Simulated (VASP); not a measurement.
Given:

```yaml
crystal:
  lattice:
    - [0.00000, 3.18080, 3.18080]
    - [3.18080, 0.00000, 3.18080]
    - [3.18080, 3.18080, 0.00000]
  atoms:
    - { symbol: Hg, position: [0.00000, 0.00000, 0.00000] }
    - { symbol: Se, position: [0.25000, 0.25000, 0.25000] }
```

Computed without spin–orbit coupling (which would split the Hg 5d bands and the threefold valence level at Γ), with RPBE GGA, VASP's PBE PAW potentials (set 64) (plane waves; VASP). Run with 520 eV cut-off, Gaussian smearing of 0.050 eV, potentials Hg Se.

Problem. Give the energies of bands 2 to 11 at the high-symmetry points, in eV from the Fermi level.

Solution. 
```csv
band,Γ,X,U,L,W
2,-6.46,-6.26,-6.26,-6.33,-6.22
3,-6.46,-6.10,-6.16,-6.33,-6.18
4,-6.46,-6.10,-6.03,-5.90,-5.97
5,-5.93,-5.85,-5.89,-5.90,-5.96
6,-5.93,-5.66,-5.56,-5.70,-5.51
7,-0.98,-4.43,-4.50,-4.59,-4.53
8,0.00,-1.75,-2.21,-0.73,-2.04
9,0.00,-1.75,-1.43,-0.73,-1.89
10,0.00,2.68,2.81,1.18,3.23
11,5.70,3.49,4.67,6.38,5.39
```

It has no gap at this level: it comes out as a metal or semimetal.

The compound is HgSe in the zinc blende structure. It was relaxed first, which changed the volume by +15 %.
